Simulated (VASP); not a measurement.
Calculation: r2SCAN+rVV10, VASP's PBE PAW potentials (set 64) (plane waves; VASP).

Input for VASP

**KPOINTS**
```
Automatic mesh
0
Gamma
7 7 7
0 0 0
```

### INCAR
```
# general
SYSTEM   = GaAs
PREC     = Accurate
ENCUT    = 520   # plane-wave cut-off (eV)
LREAL    = .FALSE.   # projection in real space or not
LASPH    = .TRUE.   # aspherical one-centre terms

# electronic loop
EDIFF    = 1E-6   # SCF stop (eV)
NELM     = 100   # most electronic steps
ALGO     = Normal   # blocked Davidson
LMAXMIX  = 4   # l cut-off of mixed one-centre charges
LMIXTAU  = .TRUE.

# smearing
ISMEAR   = 0   # Gaussian
SIGMA    = 0.05

# functional
METAGGA  = R2SCAN
LUSE_VDW = .TRUE.
BPARAM   = 11.95
CPARAM   = 0.0093

# ions
IBRION   = 2   # conjugate gradients
NSW      = 60   # most ionic steps
ISIF     = 3
EDIFFG   = -0.01   # ionic stop

# output
LWAVE    = .FALSE.
LCHARG   = .FALSE.
```

POSCAR:
```
GaAs
1.0
  0.0000000000   2.8250000000   2.8250000000
  2.8250000000   0.0000000000   2.8250000000
  2.8250000000   2.8250000000   0.0000000000
Ga As
1 1
Direct
  0.0000000000   0.0000000000   0.0000000000
  0.2500000000   0.2500000000   0.2500000000
```

POTCAR, in this order: Ga_d As (PBE.64 set). Program: vasp_std.

The run wrote:

### OUTCAR
```
 ion  position               nearest neighbor table
   1  0.000  0.000  0.000-   2 2.45   2 2.45   2 2.45   2 2.45
   2  0.250  0.250  0.250-   1 2.45   1 2.45   1 2.45   1 2.45
  LATTYP: Found a face centered cubic cell.
 ALAT       =     5.6500000000
 Subroutine PRICEL returns:
 Original cell was already a primitive cell.
 Subroutine GETGRP returns: Found 24 space group operations
The static configuration has the point symmetry T_d .
The dynamic configuration has the point symmetry T_d .
 Subroutine INISYM returns: Found 24 space group operations
 Subroutine IBZKPT returns following result:
 Found     20 irreducible k-points:

 Following reciprocal coordinates:
            Coordinates               Weight
  0.000000  0.000000  0.000000      1.000000
  0.142857  0.000000  0.000000      8.000000
  0.285714  0.000000  0.000000      8.000000
  0.428571  0.000000  0.000000      8.000000
  0.142857  0.142857  0.000000      6.000000
  0.285714  0.142857  0.000000     24.000000
  0.428571  0.142857  0.000000     24.000000
 -0.428571  0.142857  0.000000     24.000000
 -0.285714  0.142857  0.000000     24.000000
 -0.142857  0.142857  0.000000     12.000000
  0.285714  0.285714  0.000000      6.000000
  0.428571  0.285714  0.000000     24.000000
 -0.428571  0.285714  0.000000     24.000000
 -0.285714  0.285714  0.000000     12.000000
  0.428571  0.428571  0.000000      6.000000
 -0.428571  0.428571  0.000000     12.000000
  0.428571  0.285714  0.142857     24.000000
 -0.428571  0.285714  0.142857     48.000000
 -0.428571  0.428571  0.142857     24.000000
 -0.285714  0.428571  0.142857     24.000000
   k-points           NKPTS =     20   k-points in BZ     NKDIM =     20   number of bands    NBANDS=     13
   number of dos      NEDOS =    301   number of ions     NIONS =      2
   total plane-waves  NPLWV =  27000
   dimension x,y,z NGX =    30 NGY =   30 NGZ =   30
   dimension x,y,z NGXF=    60 NGYF=   60 NGZF=   60
   ions per type =               1   1
   PREC   = accura    normal or accurate (medium, high low for compatibility)
   ISTART =      0    job   : 0-new  1-cont  2-samecut
   ICHARG =      2    charge: 1-file 2-atom 10-const
   ISPIN  =      1    spin polarized calculation?
   LNONCOLLINEAR =      F non collinear calculations
   LSORBIT =      F    spin-orbit coupling
   INIWAV =      1    electr: 0-lowe 1-rand  2-diag
   ENCUT  =  520.0 eV  38.22 Ry    6.18 a.u.   7.43  7.43  7.43*2*pi/ulx,y,z
   NELM   =    100;   NELMIN=  2; NELMDL= -5     # of ELM steps
   EDIFF  = 0.1E-05   stopping-criterion for ELM
   LREAL  =      F    real-space projection
   NLSPLINE    = F    spline interpolate recip. space projectors
   LMAXMIX     =    4 max onsite mixed and CHGCAR
   VOSKOWN=      0    Vosko Wilk Nusair interpolation
   EDIFFG = -.1E-01   stopping-criterion for IOM
   NSW    =     60    number of steps for IOM
   NBLOCK =      1;   KBLOCK =     60    inner block; outer block
   IBRION =      2    ionic relax: 0-MD 1-quasi-New 2-CG
   NFREE  =      1    steps in history (QN), initial steepest desc. (CG)
   ISIF   =      3    stress and relaxation
   ISYM   =      2    0-nonsym 1-usesym 2-fastsym
   TEIN   =    0.0    initial temperature
   TEBEG  =    0.0;   TEEND  =   0.0 temperature during run
   SMASS  =  -3.00    Nose mass-parameter (am)
   PSTRESS=    0.0 pullay stress
   NELECT =      18.0000    total number of electrons
   EFERMI =   0.00;   METHOD = LEGACY
   ISMEAR =     0;   SIGMA  =   0.05  broadening in eV -4-tet -1-fermi 0-gaus
   IALGO  =     38    algorithm
   LDIAG  =      T    sub-space diagonalisation (order eigenvalues)
   IMIX   =      4    mixing-type and parameters
     AMIX     =   0.40;   BMIX     =  1.00
     AMIX_MAG =   1.60;   BMIX_MAG =  1.00
...
```

File OSZICAR:
```
       N       E                     dE             d eps       ncg     rms          rms(c)
DAV:   1     0.650000366337E+02    0.65000E+02   -0.97690E+03   528   0.192E+03
DAV:   2    -0.220426803449E+02   -0.87043E+02   -0.84641E+02   550   0.338E+02
DAV:   3    -0.284670097890E+02   -0.64243E+01   -0.63882E+01   660   0.778E+01
DAV:   4    -0.285776822592E+02   -0.11067E+00   -0.11063E+00   589   0.114E+01
DAV:   5    -0.285796632602E+02   -0.19810E-02   -0.19809E-02   658   0.127E+00    0.319E+00
DAV:   6    -0.264533166909E+02    0.21263E+01   -0.61456E-01   615   0.177E+01    0.194E+00
DAV:   7    -0.265593070433E+02   -0.10599E+00   -0.34644E-01   590   0.772E+00    0.900E-01
DAV:   8    -0.264684902225E+02    0.90817E-01   -0.13459E-01   535   0.518E+00    0.360E-01
DAV:   9    -0.264085844040E+02    0.59906E-01   -0.23950E-01   530   0.476E+00    0.213E-01
DAV:  10    -0.264040558455E+02    0.45286E-02   -0.78628E-02   520   0.280E+00    0.746E-02
DAV:  11    -0.264941755338E+02   -0.90120E-01   -0.49168E-02   520   0.203E+00    0.592E-02
DAV:  12    -0.264928214300E+02    0.13541E-02   -0.10857E-03   710   0.338E-01    0.295E-02
DAV:  13    -0.264959427275E+02   -0.31213E-02   -0.88977E-04   525   0.343E-01    0.150E-02
DAV:  14    -0.264963802157E+02   -0.43749E-03   -0.32260E-04   565   0.242E-01    0.613E-03
DAV:  15    -0.264965148053E+02   -0.13459E-03   -0.10278E-04   525   0.129E-01    0.692E-03
DAV:  16    -0.264965321695E+02   -0.17364E-04   -0.32015E-06   670   0.207E-02    0.427E-03
DAV:  17    -0.264965368080E+02   -0.46385E-05   -0.54234E-07   360   0.992E-03    0.130E-03
DAV:  18    -0.264965406580E+02   -0.38500E-05   -0.15159E-06   464   0.157E-02    0.688E-04
DAV:  19    -0.264965407028E+02   -0.44732E-07   -0.43229E-08   260   0.333E-03
   1 F= -.26496541E+02 E0= -.26496541E+02  d E =-.264965E+02
```

### OUTCAR
```
------------------------ aborting loop because EDIFF is reached ----------------------------------------
  FORCE on cell =-STRESS in cart. coord.  units (eV):
  Direction    XX          YY          ZZ          XY          YZ          ZX
  --------------------------------------------------------------------------------------
  Total        0.0108905      0.0108905      0.0108905      0.0000000      0.0000000      0.0000000
  in kB        0.3869670      0.3869670      0.3869670      0.0000000      0.0000000      0.0000000
  external PRESSURE =       0.3869670 kB  Pullay stress =       0.0000000 kB
  volume of cell :       45.09
      direct lattice vectors                 reciprocal lattice vectors
     0.000000000  2.825000000  2.825000000    -0.176991150  0.176991150  0.176991150
     2.825000000  0.000000000  2.825000000     0.176991150 -0.176991150  0.176991150
     2.825000000  2.825000000  0.000000000     0.176991150  0.176991150 -0.176991150
  FREE ENERGIE OF THE ION-ELECTRON SYSTEM (eV)
  ---------------------------------------------------
  free  energy   TOTEN  =       -26.4965407028 eV

  energy  without entropy=      -26.4965407028  energy(sigma->0) =      -26.49654070

 reached required accuracy - stopping structural energy minimisation
```
(Selected blocks of OUTCAR.)

OUTCAR:
```
 val. band max:        3.6917733973   @ k =   0.0000   0.0000   0.0000

 cond. band min:       4.6897652918   @ k =   0.0000   0.0000   0.0000


 Fermi energy:         3.9444630266

 k-point     1 :       0.0000    0.0000    0.0000
  band No.  band energies     occupation
      1     -11.5366      2.00000
      2     -11.5366      2.00000
      3     -11.5366      2.00000
      4     -11.4464      2.00000
      5     -11.4464      2.00000
      6      -9.5417      2.00000
      7       3.6917      2.00000
      8       3.6918      2.00000
      9       3.6918      2.00000
     10       4.6898      0.00000
     11       7.7163      0.00000
     12       7.7165      0.00000
     13       7.7165      0.00000

 k-point     2 :       0.1429    0.0000    0.0000
  band No.  band energies     occupation
      1     -11.5565      2.00000
      2     -11.5317      2.00000
      3     -11.5316      2.00000
      4     -11.4466      2.00000
      5     -11.4466      2.00000
      6      -9.2901      2.00000
      7       1.4353      2.00000
      8       3.3850      2.00000
      9       3.3850      2.00000
     10       5.6991      0.00000
     11       8.1680      0.00000
     12       8.1681      0.00000
     13       8.4453      0.00000

 k-point     3 :       0.2857    0.0000    0.0000
  band No.  band energies     occupation
      1     -11.5954      2.00000
      2     -11.5219      2.00000
      3     -11.5219      2.00000
      4     -11.4456      2.00000
      5     -11.4456      2.00000
      6      -8.6087      2.00000
      7      -1.1081      2.00000
      8       2.8662      2.00000
      9       2.8662      2.00000
     10       5.3899      0.00000
     11       8.6901      0.00000
     12       8.6902      0.00000
     13      10.7246      0.00000

 k-point     4 :       0.4286    0.0000    0.0000
  band No.  band energies     occupation
      1     -11.6225      2.00000
      2     -11.5158      2.00000
      3     -11.5158      2.00000
...
```

The compound is GaAs in the zinc blende structure. The run was set to relax cell and ions, and stopped at the starting cell, which already met the stopping criterion.
